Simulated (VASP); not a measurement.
Level of theory: PBEsol GGA, VASP's PBE PAW potentials (set 64) (plane waves; VASP). Each cell was relaxed at this level.

Question: Which of these has an unstable (imaginary) mode at Γ?
A) Cl, Cmce (64)
B) CuNi, Cmmm (65)
C) TaZn3, Pm-3m (221)
D) CaGaGeH, P3m1 (156)

Answer: B, CuNi, Cmmm (65). Its optical Γ-point modes are 69i, 181, 291 cm⁻¹. Its run started spin-polarised and ended without a moment. This ordered cell is hypothetical: real Cu–Ni alloys are disordered fcc solid solutions, so the unstable mode says nothing against them.
